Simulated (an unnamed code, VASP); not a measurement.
# MoSe2 in two plane-wave programs

One calculation is typed for both programs; each brings its own data sets. How far apart do they land? Of the first pair: The structure shown is the start of the unnamed-code relaxation below; VASP solves that cell, so the two are compared at the walk's first step.

Method: plane waves, with VASP 6.6.1 beside it; PBEsol with D3(BJ), in the unnamed code.

## Step 1: Starting point

The cell holds 6 atoms: 2 Mo and 4 Se. Cell: a = 3.290 Å, b = 3.290 Å, c = 43.400 Å, α = 90.0°, β = 90.0°, γ = 120.0°. Vacuum lies along c. The height across the vacuum is the one that the program set for its solve, not the one typed.

## Step 2: unnamed code: relaxation, PBEsol with D3(BJ)

The unnamed code runs on its PAW soft_1 files.

The two programs are compared at the cell with which this relaxation starts, whose forces are those of its first step.

The input, input.yaml:

```yaml
crystal:
  lattice:
    - [3.29, 0.0, 0.0]
    - [-1.645, 2.84922, 0.0]
    - [0.0, 0.0, 25.8]
  atoms:
    - { symbol: Mo, position: [0.333333, 0.666667, 0.374806] }
    - { symbol: Se, position: [0.666667, 0.333333, 0.310078] }
    - { symbol: Se, position: [0.666667, 0.333333, 0.439535] }
    - { symbol: Mo, position: [0.666667, 0.333333, 0.625194] }
    - { symbol: Se, position: [0.333333, 0.666667, 0.560465] }
    - { symbol: Se, position: [0.333333, 0.666667, 0.689922] }
  periodic: [true, true, false]
kpoints:
  mp_grid: { grid: [9, 9, 1] }
hamiltonian:
  xc: pbesol
  dispersion: d3bj
  pseudopotentials: { kind: paw, paw: { folder: soft_1 }, xc_functional: pbe }
scf:
  occupations: { method: gaussian, width: 0.02 }
output:
  forces: true
  stress: true
  eigenvalues: true
relax:
  adjacent_minimum: "off"
  f_tol: 0.004
  max_steps: 80
  cell: { stress_2d_tol: 0.01 }
```

Started as:

```
dft run input.yaml --threads 8 --pin off --max-ram 20480MiB --backend cpu --events-out ev --progress --plain --runs-dir out
```

Numbers of over 12 decimals in the logs are rounded to 6 here.

Log:

```text
Warning: crystal.periodic: the lattice vector that does not repeat stood 0.000° off the slab's normal, 25.800 Å along it as the deck builds it. The run solves the slab on a vector along the normal, 43.400 Å long, with every atom where it was (on the deck's vector they left 16.00 Å outside them, and the widest stretch free of ions among them is 3.12 Å). A fractional position that the run reports is one of the run's ce [...]
[...]
SCF iter   2: F=—  HF=-31498.316610 eV  |F-HF|=—  |Δ(HF+E_count)|=   6.08e-6  Δρ=1.30e-4  dr2=5.42e-4  ethr=3.65e-7  ⟨swp⟩=3.0  Hψ=1006  notcnv=0
SCF iter   3: F=—  HF=-31498.316572 eV  |F-HF|=—  |Δ(HF+E_count)|=   3.84e-5  Δρ=9.39e-5  dr2=8.66e-5  ethr=3.65e-7  ⟨swp⟩=3.0  Hψ=1091  notcnv=0
SCF iter   4: F=—  HF=-31498.316564 eV  |F-HF|=—  |Δ(HF+E_count)|=   7.80e-6  Δρ=2.97e-5  dr2=3.29e-6  ethr=9.42e-8  ⟨swp⟩=2.1  Hψ=901  notcnv=0
SCF iter   5: F=—  HF=-31498.316564 eV  |F-HF|=—  |Δ(HF+E_count)|=   4.85e-7  Δρ=1.15e-5  dr2=1.54e-6  ethr=3.58e-9  ⟨swp⟩=3.2  Hψ=1283  notcnv=0
SCF iter   6: F=-31498.316563 eV  HF=-31498.316564 eV  |F-HF|=1.56e-7  |Δ(HF+E_count)|=   1.46e-7  Δρ=2.78e-6  dr2=1.50e-7  ethr=6.52e-10  ⟨swp⟩=7.7  Hψ=3464  notcnv=0
SCF 5 converged in 6 iterations: F = -31498.316563 eV  dr2 = 1.50e-7
relax step   5: F+E_penalty+E_count = -31498.31656339 eV  Δ(F+E_penalty+E_count) = -5.105e-4 eV  max|allowed force component| = 3.872e-4 eV/Å  Δτ_max = 0.0047 Å  P = +0.003 N/m  Ω = 392.509 Å³  energy of the carried Pulay correction = +5.487e-4 eV  fix = [c, alpha, beta]  reactions: c +0.000 N/m  (6 SCF iters, dr2 threshold 6.00e-7 eV, accepted)
Initial wavefunctions: pseudopotential atomic-orbital guess (no wavefunctions were taken with the density)
iter 1 solved again at ethr=5.84e-7 eV; its pass at ethr=3.10e-3 eV (dr2=5.37e-4 eV) is discarded
SCF iter   1: F=—  HF=-31498.316161 eV  |F-HF|=—  |Δ(HF+E_count)|=         —  Δρ=2.23e-5  dr2=5.22e-7  ethr=5.84e-7  ⟨swp⟩=6.4  Hψ=6800  notcnv=0
eigensolver tolerance schedule: the retry pair's looser diagonalisation over-reported the residual by 1028.83 of it (diagonalisation noise at 0.24 of the residual, at the tolerance the schedule requests for it); recorded, not acted on — ethr = c·dr2/N_el stays at c = 1.0e-1
preconditioner: auto → Resta (q_TF=auto, 2.142 Å⁻¹)  ε∞=2.7  [insulator: Δε(μ)=1.022 eV  Ē_g=8.658 eV  σ=0.020 eV  W_gap=1.00  n_scr=28 (ndim 8)  ℏωp=11.2 eV  f_vac=0.700  D(μ)=0.00/eV (n_scr^D=0)  ε∞_Penn≈2.7  vacuum switching on, ρ_ref=5.4e-3 e/Å³]
SCF iter   2: F=—  HF=-31498.315975 eV  |F-HF|=—  |Δ(HF+E_count)|=   1.86e-4  Δρ=1.25e-5  dr2=3.91e-7  ethr=5.67e-10  ⟨swp⟩=5.0  Hψ=1888  notcnv=0
SCF iter   3: F=—  HF=-31498.315975 eV  |F-HF|=—  |Δ(HF+E_count)|=   9.13e-8  Δρ=6.94e-6  dr2=1.02e-6  ethr=4.25e-10  ⟨swp⟩=3.0  Hψ=992  notcnv=0
SCF iter   4: F=—  HF=-31498.315975 eV  |F-HF|=—  |Δ(HF+E_count)|=   7.26e-8  Δρ=1.81e-6  dr2=1.04e-8  ethr=4.25e-10  ⟨swp⟩=3.0  Hψ=1013  notcnv=0
SCF iter   5: F=—  HF=-31498.315975 eV  |F-HF|=—  |Δ(HF+E_count)|=  1.93e-10  Δρ=5.43e-7  dr2=3.42e-9  ethr=1.14e-11  ⟨swp⟩=4.0  Hψ=1322  notcnv=0
SCF iter   6: F=—  HF=-31498.315975 eV  |F-HF|=—  |Δ(HF+E_count)|=  3.46e-10  Δρ=2.61e-7  dr2=2.22e-10  ethr=3.72e-12  ⟨swp⟩=2.7  Hψ=869  notcnv=0
SCF iter   7: F=—  HF=-31498.315975 eV  |F-HF|=—  |Δ(HF+E_count)|=  5.20e-10  Δρ=7.55e-8  dr2=1.76e-11  ethr=2.41e-13 (applied; sched 1.00e-12)  ⟨swp⟩=3.9  Hψ=1505  notcnv=0
SCF iter   8: F=—  HF=-31498.315975 eV  |F-HF|=—  |Δ(HF+E_count)|=  6.55e-11  Δρ=1.84e-8  dr2=1.89e-12  ethr=1.91e-14 (applied; sched 1.00e-12)  ⟨swp⟩=3.0  Hψ=1466  notcnv=0
SCF iter   9: F=-31498.315975 eV  HF=-31498.315975 eV  |F-HF|=2.29e-10  |Δ(HF+E_count)|=  2.91e-11  Δρ=5.40e-9  dr2=1.27e-13  ethr=1.00e-12  ⟨swp⟩=9.3  Hψ=3496  notcnv=0
SCF 6 converged in 9 iterations: F = -31498.315975 eV  dr2 = 1.27e-13
relax step   6: F+E_penalty+E_count = -31498.31597510 eV  Δ(F+E_penalty+E_count) = +5.883e-4 eV  max|allowed force component| = 6.294e-4 eV/Å  Δτ_max = 0.0000 Å  P = +0.006 N/m  Ω = 392.509 Å³  fix = [c, alpha, beta]  reactions: c +0.000 N/m  stress off target by 5.92e-3 N/m on what of the cell is left free  SCF on the basis re-selected at this cell (its energy is not comparable with the rows above)  (9 SCF iters)
basis re-selected at this cell: Δ(F+E_penalty+E_count) = +5.883e-4 eV, ΔP = +0.003 N/m vs the last step (what re-selecting the basis moved, of the pressure what is left beyond the Pulay correction that the steps carried, after the strain that the cell walked since its last selection, with what the two solves' SCF thresholds leave and, on support functions, any second-order correction that the steps lacked; it is no m [...]
SCF converged after 9 iterations
Free energy (F): -31498.315975 eV
Harris-Foulkes:  -31498.315975 eV  (|F-HF|=2.29e-10)
Internal energy: -31498.315975 eV  (E = F + TS)
E sigma→0 (E₀):  -31498.315975 eV
Fermi energy:    -4.432663 eV
--- Per-component energies (eV) ---
  E_band       = -3229.198177
  E_kinetic    = 1294.081971
  E_local      = -596852.504994  (includes V_loc(G=0)·N_el)
  E_nonlocal   = -1109.604104
  E_hartree    = 297660.686764
  E_xc         = -691.935143
  E_vxc        = -804.006687  (∫ρ·V_xc dr)
  E_paw        = -14653.964402  (= ΣΔE_a)
  E_vpaw       = -1078.536479  (= ΣTr[D̂ρ^β])
  E_aug_tail   = -0.001379  (compensation charges beyond the density's cutoff)
  E_ewald      = 282852.710230
  E_disp       = -2.237326  (pairwise vdW)
  E_core_change = 4.452407  (= ΣΔE_core)
  E_smearing   = -0.000000  (= −TS)
  E_closure    = 0.000000  (closes the sum)
  Σ components = -31498.315975   (vs F -31498.315975, Δ=0.00e0)
--- Forces (eV/Å), atoms counted from 1 ---
  atom   1  Mo     0.00000000     0.00000000     0.00010446
  atom   2  Se     0.00000000    -0.00000000    -0.00062939
  atom   3  Se     0.00000000    -0.00000000    -0.00013722
  atom   4  Mo    -0.00000000    -0.00000000    -0.00010446
  atom   5  Se     0.00000000     0.00000000     0.00013722
  atom   6  Se     0.00000000     0.00000000     0.00062939
  max |Σ_I F_I| component: 4.63e-18 eV/Å
--- 2D stress c σ (N/m, compression-positive) ---
        0.005917       0.000000       0.000000
        0.000000       0.005917       0.000000
        0.000000       0.000000       0.000000
  P = ½ c Tr σ = 0.0059 N/m
--- Band table (eV; the first three rows and the last of 12) ---
  k-point 0: bands = ["-65.9762", "-65.9762", "-52.7761", "-52.7761", "-52.7760", "-52.7760", "-52.7440", "-52.7440", "-52.7439", "-52.7439", "-52.7436", "-52.7436", "-52.7427", "-52.7427", "-52.7305", "-52.7300", "-52.7013", "-52.7013", "-52.7013", "-52.7013", "-52.6847", "-52.6847", "-40.2076", "-40.2075", "-39.9495", "-39.9495", "-39.9495", "-39.9495", "-20.0262", "-19.7340", "-18.9762", "-18.6099", "-11.5003", "-10.6601", "-8.1007", "-7.4402", "-7.4402", "-7.4256", "-7.4256", "-6.6801", "-6.4047", "-6.4047", "-6.3607", "-6.3607", "-5.9623", "-4.9434", "-2.3198", "-2.3198", "-2.2252", "-2.2252", "-2.0663", "-2.0663", "-1.9148 (-1.9148°)", "-1.9148 (-1.9148°)", "-0.4429", "-0.4103"]
  k-point 1: bands = ["-65.9727", "-65.9727", "-52.7761", "-52.7760", "-52.7755", "-52.7754", "-52.7440", "-52.7439", "-52.7438", "-52.7438", "-52.7433", "-52.7432", "-52.7429", "-52.7427", "-52.7302", "-52.7297", "-52.7015", "-52.7015", "-52.7014", "-52.7014", "-52.6844", "-52.6844", "-40.1991", "-40.1990", "-39.9883", "-39.9883", "-39.9583", "-39.9583", "-19.8416", "-19.5514", "-18.8636", "-18.5147", "-11.2868", "-10.4466", "-8.3404", "-7.9026", "-7.8677", "-7.3407", "-7.2614", "-7.2357", "-6.6972", "-6.6441", "-6.3971", "-6.1381", "-5.9389", "-5.2171", "-2.7246", "-2.6953", "-2.6700", "-2.5266", "-2.4270", "-2.1838", "-2.0271", "-1.9241", "-0.1436", "-0.1330"]
  k-point 2: bands = ["-65.9636", "-65.9636", "-52.7761", "-52.7759", "-52.7739", "-52.7737", "-52.7444", "-52.7440", "-52.7439", "-52.7438", "-52.7434", "-52.7430", "-52.7416", "-52.7416", "-52.7293", "-52.7289", "-52.7020", "-52.7020", "-52.7016", "-52.7016", "-52.6836", "-52.6836", "-40.1774", "-40.1774", "-40.0855", "-40.0855", "-39.9804", "-39.9804", "-19.3287", "-19.0494", "-18.5509", "-18.2551", "-10.7902", "-10.0013", "-9.0092", "-8.8501", "-8.7723", "-8.3179", "-7.3010", "-7.2276", "-6.8034", "-6.7904", "-6.7349", "-6.4092", "-6.1568", "-6.0257", "-3.5658", "-3.1870", "-2.9379", "-2.8394", "-2.6966", "-2.3017", "-1.6522", "-1.4206", "0.5220", "0.5442"]
  k-point 11: bands = ["-65.9418", "-65.9418", "-52.7731", "-52.7731", "-52.7728", "-52.7726", "-52.7457", "-52.7444", "-52.7444", "-52.7442", "-52.7406", "-52.7406", "-52.7405", "-52.7405", "-52.7273", "-52.7273", "-52.7030", "-52.7030", "-52.7022", "-52.7022", "-52.6817", "-52.6817", "-40.1942", "-40.1942", "-40.1546", "-40.1546", "-40.1252", "-40.1252", "-17.5657", "-17.5657", "-17.5003", "-17.5003", "-10.7717", "-10.5810", "-10.1979", "-10.1979", "-9.6678", "-9.4145", "-9.0029", "-9.0029", "-8.3807", "-8.3807", "-7.4781", "-7.4781", "-5.4346", "-5.2541", "-3.6210", "-3.6210", "-3.2308", "-2.4653", "-2.0759", "-2.0759", "-0.6734", "-0.6734", "0.9503", "1.8145"]
  ° read free of the cell's end (the report's vacuum.weakly_bound_levels)
--- Relaxed structure (5 steps of the walk, 5 accepted, 1 SCFs on fresh bases) ---
  F+E_penalty+E_count = -31498.31597510 eV   max|allowed force component| = 6.294e-4 eV/Å   (the final SCF, on the basis selected at the relaxed cell)
  cell:  # Å, volume = 392.5094 Å³
    - [3.231581, 0.0, 0]
    - [-1.615791, 2.798632, 0]
    - [0, 0, 43.3999504]
  atoms:
    - { symbol: Mo, position: [0.333333, 0.666667, 0.226012] }
    - { symbol: Se, position: [0.666667, 0.333333, 0.187523] }
    - { symbol: Se, position: [0.666667, 0.333333, 0.264530] }
    - { symbol: Mo, position: [0.666667, 0.333333, 0.368459] }
    - { symbol: Se, position: [0.333333, 0.666667, 0.329941] }
    - { symbol: Se, position: [0.333333, 0.666667, 0.406948] }
```

It took 17 s on 8 threads of Arm Neoverse V2, shared host; peak memory 1.4 GiB.

## Step 3: VASP: single point, PBEsol with D3(BJ), start cell, pair 1

The same cell, functional, mesh and smearing now go to VASP, with its own data sets.

Lines of VASP's logs that name or quote its potential files are left out.

The input, INCAR:

```
SYSTEM = MoSe2
PREC = Accurate
ENCUT = 400
EDIFF = 1E-06
NELM = 120
ISMEAR = 0
SIGMA = 0.02
LREAL = .FALSE.
ALGO = Normal
GGA = PS
IVDW = 12
NBANDS = 32
LASPH = .TRUE.
LORBIT = 11
LWAVE = .FALSE.
LCHARG = .FALSE.
ISIF = 2
LDIPOL = .TRUE.
IDIPOL = 3
DIPOL = 0.5 0.5 0.297
LVHAR = .TRUE.
GGA_COMPAT = .FALSE.
EFERMI = MIDGAP
NELMDL = -8
KPAR = 2
```

The input, POSCAR:

```
MoSe2
1.0
    3.2899980000      0.0000000000      0.0000000000
   -1.6449990000      2.8492220000      0.0000000000
    0.0000000000      0.0000000000     43.3999500000
Mo Se
2 4
Direct
    0.3333332748      0.6666665497      0.2228112014
    0.6666667252      0.3333334503      0.3716595296
    0.6666667252      0.3333334503      0.1843322861
    0.6666667252      0.3333334503      0.2612906927
    0.3333332748      0.6666665497      0.3331800382
    0.3333332748      0.6666665497      0.4101384449
```

The input, KPOINTS:

```
Automatic mesh
0
Gamma
9 9 1
0 0 0
```

PAW data sets: Mo_sv and Se (PBE family, release 64).

Started as:

```
mpirun -np 2 vasp_std
```

Log:

```text
[banner, memory and clock lines left out]
running    2 mpi-ranks, on    1 nodes
 distrk:  each k-point on    1 cores,    2 groups
 distr:  one band on    1 cores,    1 groups

 POSCAR found type information on POSCAR MoSe
 POSCAR found :  2 types and       6 ions
|                                                                             |
|               ----> ADVICE to this user running VASP <----                  |
|                                                                             |
|     You enforced a specific xc type in the INCAR file but a different       |
|     [... a line on the potential file left out ...]
|     I HOPE YOU KNOW WHAT YOU ARE DOING!                                     |
|                                                                             |

 LDA part: xc-table for (Slater+PW92), standard interpolation
 POSCAR, INCAR and KPOINTS ok, starting setup
 FFT: planning ... GRIDC
 FFT: planning ... GRID_SOFT
 FFT: planning ... GRID
 WAVECAR not read
 entering main loop
       N       E                     dE             d eps       ncg     rms          rms(c)
DAV:   1     0.381303541397E+03    0.38130E+03   -0.23047E+04   992   0.104E+03
DAV:   2    -0.117535677521E+02   -0.39306E+03   -0.38710E+03  1048   0.267E+02
DAV:   3    -0.446176121586E+02   -0.32864E+02   -0.32644E+02   960   0.724E+01
DAV:   4    -0.453935184939E+02   -0.77591E+00   -0.77103E+00  1016   0.116E+01
DAV:   5    -0.454115096679E+02   -0.17991E-01   -0.17971E-01   944   0.161E+00
DAV:   6    -0.454122096181E+02   -0.69995E-03   -0.69982E-03  1088   0.286E-01
DAV:   7    -0.454122243252E+02   -0.14707E-04   -0.14706E-04   928   0.363E-02
DAV:   8    -0.454122245107E+02   -0.18550E-06   -0.18515E-06   800   0.414E-03    0.262E+01
DAV:   9    -0.440230610058E+02    0.13892E+01   -0.14903E+01   840   0.205E+01    0.745E+00
DAV:  10    -0.437337708579E+02    0.28929E+00   -0.10795E+01   848   0.153E+01    0.714E+00
DAV:  11    -0.432174240152E+02    0.51635E+00   -0.19679E+00   896   0.732E+00    0.167E+00
DAV:  12    -0.432208329801E+02   -0.34090E-02   -0.17151E-01   912   0.193E+00    0.115E+00
DAV:  13    -0.432124551724E+02    0.83778E-02   -0.36205E-02   952   0.114E+00    0.175E-01
DAV:  14    -0.432121919057E+02    0.26327E-03   -0.17987E-03   968   0.211E-01    0.587E-02
[...]
DAV:  20    -0.432123574571E+02   -0.79534E-04   -0.85251E-06   792   0.107E-02    0.486E-03
DAV:  21    -0.432123948399E+02   -0.37383E-04   -0.21664E-06   672   0.687E-03    0.178E-03
DAV:  22    -0.432124472880E+02   -0.52448E-04   -0.28133E-06   648   0.406E-03    0.846E-04
DAV:  23    -0.432124648959E+02   -0.17608E-04   -0.26657E-07   592   0.140E-03    0.558E-04
DAV:  24    -0.432124826392E+02   -0.17743E-04   -0.58600E-07   600   0.153E-03    0.349E-04
DAV:  25    -0.432124889612E+02   -0.63220E-05   -0.27496E-07   584   0.994E-04    0.229E-04
DAV:  26    -0.432124899883E+02   -0.10270E-05   -0.25452E-08   464   0.430E-04    0.103E-04
DAV:  27    -0.432124906966E+02   -0.70834E-06   -0.14445E-08   440   0.294E-04
   1 F= -.45310506E+02 E0= -.45310506E+02  d E =0.000000E+00
```

OUTCAR, selected parts (step 3):

```text
ion  position               nearest neighbor table
   1  0.333  0.667  0.223-   3 2.53   3 2.53   3 2.53   4 2.53   4 2.53   4 2.53
   2  0.667  0.333  0.372-   6 2.53   6 2.53   6 2.53   5 2.53   5 2.53   5 2.53
   3  0.667  0.333  0.184-   1 2.53   1 2.53   1 2.53
   4  0.667  0.333  0.261-   1 2.53   1 2.53   1 2.53
   5  0.333  0.667  0.333-   2 2.53   2 2.53   2 2.53
   6  0.333  0.667  0.410-   2 2.53   2 2.53   2 2.53

  LATTYP: Found a hexagonal cell.
 ALAT       =     3.2899980000
 C/A-ratio  =    13.1914821833

 Subroutine GETGRP returns: Found 12 space group operations
 (whereof  6 operations were pure point group operations)

The static configuration has the point symmetry C_3v.
 The point group associated with its full space group is D_3d.

 Found     12 irreducible k-points:

   k-points           NKPTS =     12   k-points in BZ     NKDIM =     12   number of bands    NBANDS=     32

   dimension x,y,z NGX =    24 NGY =   24 NGZ =  288
   dimension x,y,z NGXF=    48 NGYF=   48 NGZF=  576

   ENCUT  =  400.0 eV  29.40 Ry    5.42 a.u.   5.37  5.37 70.77*2*pi/ulx,y,z

   NELECT =      52.0000    total number of electrons

 k-points in reciprocal lattice and weights: Automatic mesh
   0.00000000  0.00000000  0.00000000       0.012
   0.11111111  0.00000000  0.00000000       0.074
   0.22222222  0.00000000  0.00000000       0.074
   0.33333333  0.00000000  0.00000000       0.074
   0.44444444  0.00000000  0.00000000       0.074
   0.11111111  0.11111111  0.00000000       0.074
   0.22222222  0.11111111  0.00000000       0.148
   0.33333333  0.11111111  0.00000000       0.148
   0.44444444  0.11111111  0.00000000       0.074
   0.22222222  0.22222222  0.00000000       0.074
   0.33333333  0.22222222  0.00000000       0.148
   0.33333333  0.33333333  0.00000000       0.025

 dipolmoment           0.000000      0.000000      0.000000 electrons x Angstroem

 average (electrostatic) potential at core
       1 -83.2863       2 -83.2863       3 -59.8830       4 -59.9064       5 -59.9064
       6 -59.8830

 E-fermi :  -1.1619

 k-point     1 :       0.0000    0.0000    0.0000
  band No.  band energies     occupation
    ...
     22      -3.1375      2.00000
     23      -3.1130      2.00000
     24      -3.1130      2.00000
     25      -2.4777      2.00000
     26      -1.7735      2.00000
     27       0.8830      0.00000
     28       0.8830      0.00000
     29       0.9255      0.00000
     30       0.9256      0.00000
     31       1.1118      0.00000
    ...

 k-point     2 :       0.1111    0.0000    0.0000
  band No.  band energies     occupation
    ...
     22      -3.3804      2.00000
     23      -3.0952      2.00000
     24      -2.7927      2.00000
     25      -2.4850      2.00000
     26      -1.9773      2.00000
     27       0.4766      0.00000
     28       0.4922      0.00000
     29       0.4980      0.00000
     30       0.6641      0.00000
     31       0.8267      0.00000
    ...

 k-point     3 :       0.2222    0.0000    0.0000
  band No.  band energies     occupation
    ...
     22      -3.4909      2.00000
     23      -3.4143      2.00000
     24      -3.0437      2.00000
     25      -2.7386      2.00000
     26      -2.6388      2.00000
     27      -0.2729      0.00000
     28       0.0698      0.00000
     29       0.3305      0.00000
     30       0.3648      0.00000
     31       0.4684      0.00000
    ...

 Edisp (eV)   -2.09801

  Total      -3.76478    -3.76478    -2.79803     0.00000     0.00000     0.00000
  in kB     -14.82651   -14.82651   -11.01925     0.00000     0.00000     0.00000
  external pressure =      -13.56 kB  Pullay stress =        0.00 kB

  energy-cutoff  :      400.00
  volume of cell :      406.83
      direct lattice vectors                 reciprocal lattice vectors
     3.289998000  0.000000000  0.000000000     0.303951553  0.175486501  0.000000000
    -1.644999000  2.849222000  0.000000000     0.000000000  0.350973002  0.000000000
     0.000000000  0.000000000 43.399950000     0.000000000  0.000000000  0.023041501

 POSITION                                       TOTAL-FORCE (eV/Angst)
 -----------------------------------------------------------------------------------
     -0.00000      1.89948      9.67000         0.000000     -0.000000      0.030602
      1.64500      0.94974     16.13001        -0.000000      0.000000     -0.030602
      1.64500      0.94974      8.00001        -0.000000     -0.000000      0.288855
      1.64500      0.94974     11.34000        -0.000000      0.000000     -0.147805
     -0.00000      1.89948     14.46000         0.000000     -0.000000      0.147805
     -0.00000      1.89948     17.79999         0.000000     -0.000000     -0.288855
 -----------------------------------------------------------------------------------
    total drift:                               -0.000000     -0.000074      0.000121

  FREE ENERGIE OF THE ION-ELECTRON SYSTEM (eV)
  ---------------------------------------------------
  free  energy   TOTEN  =       -45.3105055057 eV

  energy  without entropy=      -45.3105055057  energy(sigma->0) =      -45.31050551

 vacuum level on the upper side and lower side of the slab         3.365         3.365

 total charge
# of ion       s       p       d       tot
------------------------------------------
    1        2.276   6.186   3.952  12.414
    2        2.276   6.186   3.952  12.414
    3        1.478   2.322   0.063   3.863
    4        1.480   2.316   0.065   3.861
    5        1.480   2.316   0.065   3.861
    6        1.478   2.322   0.063   3.863
--------------------------------------------------
tot         10.468  21.648   8.159  40.275

[... 3 further parts left out ...]
```

The run ends at a pressure of -1.36 GPa, with forces up to 0.29 eV/Å.

(Continued in part 2 of 2.)

[Lines on the potential files, build, host, timing and source positions are cut from VASP's logs without a mark.]

[Logs are printed without paths, hosts, clocks, repeated set-up lines and the standing remarks that a program may print on its own settings, such as how far it seeks lower states.]

[Hosts, paths, dates, database ids (printed as entryN), source tags and the programs' standing remarks are cut or masked in the printed files.]

[VASP runs that did not converge can be left out without a line of their own.]
